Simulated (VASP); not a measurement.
These are PBE GGA with D3 dispersion (Becke-Johnson damping), VASP's PBE PAW potentials (set 64) (plane waves; VASP) values and carry that method's errors.

VASP ran on this input.

### INCAR
```
SYSTEM = BN
PREC = Accurate
ENCUT = 520
EDIFF = 1E-6
NELM = 100
ALGO = Normal
LREAL = .FALSE.
LASPH = .TRUE.
ISMEAR = 0
SIGMA = 0.05
GGA = PE
IVDW = 12
LWAVE = .FALSE.
LCHARG = .FALSE.
IBRION = 2
ISIF = 3
NSW = 60
EDIFFG = -0.02
```

### POSCAR
```
BN
1
    1.2534759568    -2.1710844336    -0.0000000000
    1.2534759568     2.1710844336     0.0000000000
    0.0000000000     0.0000000000     6.6584106744
B N
2 2
Direct
  0.3333330000   0.6666670000   0.2500000000
  0.6666670000   0.3333330000   0.7500000000
  0.6666670000   0.3333330000   0.2500000000
  0.3333330000   0.6666670000   0.7500000000
```

KPOINTS:
```
Automatic
0
G
  9 9 3
```

POTCAR, in this order: B N (PBE.64 set). Program: vasp_std.

What VASP printed:

File OUTCAR:
```
 ion  position               nearest neighbor table
   1  0.333  0.667  0.250-   3 1.45   3 1.45   3 1.45
   2  0.667  0.333  0.750-   4 1.45   4 1.45   4 1.45
   3  0.667  0.333  0.250-   1 1.45   1 1.45   1 1.45
   4  0.333  0.667  0.750-   2 1.45   2 1.45   2 1.45
  LATTYP: Found a hexagonal cell.
 ALAT       =     2.5069522517
 C/A-ratio  =     2.6559782581
 Subroutine PRICEL returns:
 Original cell was already a primitive cell.
 Subroutine GETGRP returns: Found 24 space group operations
The static configuration has the point symmetry D_3d.
 The point group associated with its full space group is D_6h.
The dynamic configuration has the point symmetry D_3d.
 Subroutine INISYM returns: Found 24 space group operations
 Subroutine IBZKPT returns following result:
 Found     24 irreducible k-points:

 Following reciprocal coordinates:
            Coordinates               Weight
  0.000000  0.000000  0.000000      1.000000
  0.111111  0.000000  0.000000      6.000000
  0.222222  0.000000  0.000000      6.000000
  0.333333 -0.000000  0.000000      6.000000
  0.444444  0.000000  0.000000      6.000000
...
```

File OSZICAR:
```
       N       E                     dE             d eps       ncg     rms          rms(c)
DAV:   1     0.705510361993E+02    0.70551E+02   -0.85155E+03   576   0.124E+03
DAV:   2    -0.341666024345E+02   -0.10472E+03   -0.94243E+02   880   0.266E+02
DAV:   3    -0.386465772809E+02   -0.44800E+01   -0.44473E+01   736   0.587E+01
DAV:   4    -0.386944647882E+02   -0.47888E-01   -0.47855E-01   696   0.658E+00
DAV:   5    -0.386952008274E+02   -0.73604E-03   -0.73597E-03   736   0.775E-01    0.112E+01
DAV:   6    -0.355152406975E+02    0.31800E+01   -0.79842E+00   660   0.233E+01    0.507E+00
DAV:   7    -0.352348319450E+02    0.28041E+00   -0.50091E-01   712   0.619E+00    0.313E+00
DAV:   8    -0.351582156385E+02    0.76616E-01   -0.29019E-01   696   0.415E+00    0.401E-01
DAV:   9    -0.351551137545E+02    0.31019E-02   -0.11953E-02   700   0.990E-01    0.184E-01
DAV:  10    -0.351560439266E+02   -0.93017E-03   -0.12361E-03   680   0.311E-01    0.371E-02
DAV:  11    -0.351561463943E+02   -0.10247E-03   -0.18797E-04   724   0.123E-01    0.268E-02
DAV:  12    -0.351561434406E+02    0.29538E-05   -0.42627E-05   720   0.578E-02    0.430E-03
DAV:  13    -0.351561436959E+02   -0.25534E-06   -0.15204E-06   556   0.119E-02
   1 F= -.35717526E+02 E0= -.35717526E+02  d E =-.357175E+02
```

File OUTCAR:
```
------------------------ aborting loop because EDIFF is reached ----------------------------------------
 Edisp (eV)   -0.56138
  FORCE on cell =-STRESS in cart. coord.  units (eV):
  Direction    XX          YY          ZZ          XY          YZ          ZX
  --------------------------------------------------------------------------------------
  Total      -0.00691    -0.00691    -0.06869    -0.00000     0.00000     0.00000
  in kB      -0.30551    -0.30551    -3.03685    -0.00000     0.00000     0.00000
  external pressure =       -1.22 kB  Pullay stress =        0.00 kB
  volume of cell :       36.24
      direct lattice vectors                 reciprocal lattice vectors
     1.253475957 -2.171084434  0.000000000     0.398890778 -0.230299657  0.000000000
     1.253475957  2.171084434  0.000000000     0.398890778  0.230299657  0.000000000
     0.000000000  0.000000000  6.658410674     0.000000000  0.000000000  0.150185990
  FREE ENERGIE OF THE ION-ELECTRON SYSTEM (eV)
  ---------------------------------------------------
  free  energy   TOTEN  =       -35.7175259709 eV

  energy  without entropy=      -35.7175259709  energy(sigma->0) =      -35.71752597

 reached required accuracy - stopping structural energy minimisation
```
(Selected blocks of OUTCAR.)

File OUTCAR:
```
 val. band max:        2.2159796326   @ k =   0.3333   0.3333   0.3333

 cond. band min:       6.6270348408   @ k =   0.4444   0.1111   0.0000


 Fermi energy:         2.4577524353

 k-point     1 :       0.0000    0.0000    0.0000
  band No.  band energies     occupation
      1     -15.5385      2.00000
      2     -15.2498      2.00000
      3      -3.9479      2.00000
      4      -1.8477      2.00000
      5       0.9015      2.00000
      6       0.9016      2.00000
      7       0.9379      2.00000
      8       0.9380      2.00000
      9       7.4804      0.00000
     10      12.5095      0.00000
     11      13.7574      0.00000
     12      13.7581      0.00000

 k-point     2 :       0.1111    0.0000    0.0000
  band No.  band energies     occupation
      1     -15.2983      2.00000
      2     -15.0177      2.00000
      3      -3.6179      2.00000
      4      -1.5517      2.00000
      5      -0.0553      2.00000
      6      -0.0236      2.00000
      7       0.4590      2.00000
      8       0.5020      2.00000
      9       7.9079      0.00000
     10      12.3312      0.00000
     11      13.4709      0.00000
     12      13.7682      0.00000

 k-point     3 :       0.2222    0.0000    0.0000
  band No.  band energies     occupation
      1     -14.6022      2.00000
      2     -14.3468      2.00000
      3      -2.6511      2.00000
      4      -2.2494      2.00000
      5      -2.1976      2.00000
      6      -0.6990      2.00000
      7      -0.4805      2.00000
      8      -0.4272      2.00000
      9       8.9740      0.00000
     10      11.4394      0.00000
     11      12.1423      0.00000
     12      12.9113      0.00000

 k-point     4 :       0.3333   -0.0000    0.0000
  band No.  band energies     occupation
      1     -13.5588      2.00000
      2     -13.3522      2.00000
      3      -4.6502      2.00000
      4      -4.5708      2.00000
      5      -1.3474      2.00000
      6      -1.2873      2.00000
...
```

The compound is BN in the hex structure. It was relaxed first. The start is the result of an earlier pass. The run stops at once under its loose force threshold, with about -3 kB of stress left along the soft c axis, so c is not fully relaxed. The band edges printed are those on the 9 9 3 mesh, which misses the M point, so the gap between them is an upper bound on this method's gap for this cell.
